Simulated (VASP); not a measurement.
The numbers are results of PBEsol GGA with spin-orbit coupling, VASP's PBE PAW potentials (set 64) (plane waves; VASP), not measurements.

VASP input:

### KPOINTS
```
Regular mesh
0
G
  7 7 7
0 0 0
```

### POSCAR
```
SrS
1
    0.0000000000     2.9884081997     2.9884081997
    2.9884081997     0.0000000000     2.9884081997
    2.9884081997     2.9884081997     0.0000000000
Sr S
1 1
Direct
  0.0000000000   0.0000000000   0.0000000000
  0.5000000000   0.5000000000   0.5000000000
```

**INCAR**
```
! general
SYSTEM     = SrS
PREC       = Accurate
ENCUT      = 400
LREAL      = .FALSE.
LASPH      = .TRUE.

! electronic loop
EDIFF      = 1E-6
NELM       = 100
ALGO       = Normal
LMAXMIX    = 4

! smearing
ISMEAR     = 0
SIGMA      = 0.05

! functional
GGA        = PS
GGA_COMPAT = .FALSE.

! spin
MAGMOM     = 0 0 0 0 0 0
LSORBIT    = .TRUE.

! output
LWAVE      = .FALSE.
LCHARG     = .FALSE.
```

**KPOINTS_OPT**
```
k-points along high-symmetry lines
8
Line-mode
Reciprocal
  0.000000   0.000000   0.000000 ! GAMMA
  0.500000   0.000000   0.500000 ! X

  0.500000   0.000000   0.500000 ! X
  0.625000   0.250000   0.625000 ! U

  0.375000   0.375000   0.750000 ! K
  0.000000   0.000000   0.000000 ! GAMMA

  0.000000   0.000000   0.000000 ! GAMMA
  0.500000   0.500000   0.500000 ! L

  0.500000   0.500000   0.500000 ! L
  0.500000   0.250000   0.750000 ! W

  0.500000   0.250000   0.750000 ! W
  0.500000   0.000000   0.500000 ! X
```

POTCAR, in this order: Sr_sv S (PBE.64 set). Program: vasp_ncl.

Output

File OUTCAR:
```
 ion  position               nearest neighbor table
   1  0.000  0.000  0.000-   2 2.99   2 2.99   2 2.99   2 2.99   2 2.99   2 2.99
   2  0.500  0.500  0.500-   1 2.99   1 2.99   1 2.99   1 2.99   1 2.99   1 2.99
  LATTYP: Found a face centered cubic cell.
 ALAT       =     5.9768163994
 Subroutine PRICEL returns:
 Original cell was already a primitive cell.
 Subroutine GETGRP returns: Found 48 space group operations
The static configuration has the point symmetry O_h .
The dynamic configuration has the point symmetry O_h .
The overall configuration has the point symmetry O_h .
 Subroutine INISYM returns: Found 48 space group operations
 Subroutine IBZKPT returns following result:
 Found     20 irreducible k-points:

 Following reciprocal coordinates:
            Coordinates               Weight
  0.000000  0.000000  0.000000      1.000000
  0.142857  0.000000  0.000000      8.000000
  0.285714  0.000000  0.000000      8.000000
  0.428571  0.000000  0.000000      8.000000
  0.142857  0.142857  0.000000      6.000000
  0.285714  0.142857  0.000000     24.000000
  0.428571  0.142857  0.000000     24.000000
 -0.428571  0.142857  0.000000     24.000000
...
```

OSZICAR:
```
       N       E                     dE             d eps       ncg     rms          rms(c)
DAV:   1     0.754886706762E+02    0.75489E+02   -0.64714E+03   960   0.985E+02
DAV:   2    -0.552139676127E+01   -0.81010E+02   -0.76766E+02  1224   0.227E+02
DAV:   3    -0.108611427569E+02   -0.53397E+01   -0.53137E+01  1600   0.494E+01
DAV:   4    -0.110267823897E+02   -0.16564E+00   -0.16544E+00  1376   0.755E+00
DAV:   5    -0.110292547972E+02   -0.24724E-02   -0.24722E-02  1392   0.853E-01    0.248E+01
DAV:   6    -0.106843650547E+02    0.34489E+00   -0.75182E-01  1152   0.469E+00    0.162E+01
DAV:   7    -0.106701309651E+02    0.14234E-01   -0.16163E-01  1360   0.256E+00    0.963E+00
DAV:   8    -0.106761942814E+02   -0.60633E-02   -0.24422E-02  1488   0.128E+00    0.843E-01
DAV:   9    -0.106743203068E+02    0.18740E-02   -0.99730E-03  1200   0.511E-01    0.229E-01
DAV:  10    -0.106746960239E+02   -0.37572E-03   -0.66856E-04  1184   0.201E-01    0.115E-01
DAV:  11    -0.106747018052E+02   -0.57812E-05   -0.25114E-05  1264   0.261E-02    0.569E-02
DAV:  12    -0.106747210637E+02   -0.19259E-04   -0.18984E-05  1192   0.273E-02    0.228E-02
DAV:  13    -0.106747229299E+02   -0.18662E-05   -0.22131E-06  1024   0.110E-02    0.748E-03
DAV:  14    -0.106747229633E+02   -0.33351E-07   -0.55280E-07   808   0.454E-03
   1 F= -.10674723E+02 E0= -.10674723E+02  d E =-.109459E-12  mag=    -0.0000    -0.0000    -0.0000
       N       E                     dE             ncg
       N       E                     dE             ncg
       N       E                     dE             ncg
```

File OUTCAR:
```
------------------------ aborting loop because EDIFF is reached ----------------------------------------
  FORCE on cell =-STRESS in cart. coord.  units (eV):
  Direction    XX          YY          ZZ          XY          YZ          ZX
  --------------------------------------------------------------------------------------
  Total        0.0002622      0.0002622      0.0002622      0.0000000     -0.0000000     -0.0000000
  in kB        0.0078703      0.0078703      0.0078703      0.0000000     -0.0000000     -0.0000000
  external PRESSURE =       0.0078703 kB  Pullay stress =       0.0000000 kB
  volume of cell :       53.38
      direct lattice vectors                 reciprocal lattice vectors
     0.000000000  2.988408200  2.988408200    -0.167313154  0.167313154  0.167313154
     2.988408200  0.000000000  2.988408200     0.167313154 -0.167313154  0.167313154
     2.988408200  2.988408200  0.000000000     0.167313154  0.167313154 -0.167313154
 POSITION                                       TOTAL-FORCE (eV/Angst)
 -----------------------------------------------------------------------------------
      0.00000      0.00000      0.00000         0.000000      0.000000     -0.000000
      2.98841      2.98841      2.98841        -0.000000     -0.000000      0.000000
 -----------------------------------------------------------------------------------
    total drift:                                0.000000      0.000000      0.000000
  FREE ENERGIE OF THE ION-ELECTRON SYSTEM (eV)
  ---------------------------------------------------
  free  energy   TOTEN  =       -10.6747229633 eV

  energy  without entropy=      -10.6747229633  energy(sigma->0) =      -10.67472296

 Ion:    1  E_soc:     -0.1761654

 Ion:    2  E_soc:     -0.0019172
```
(Selected blocks of OUTCAR.)

The compound is SrS in the rock salt structure. It was relaxed first.
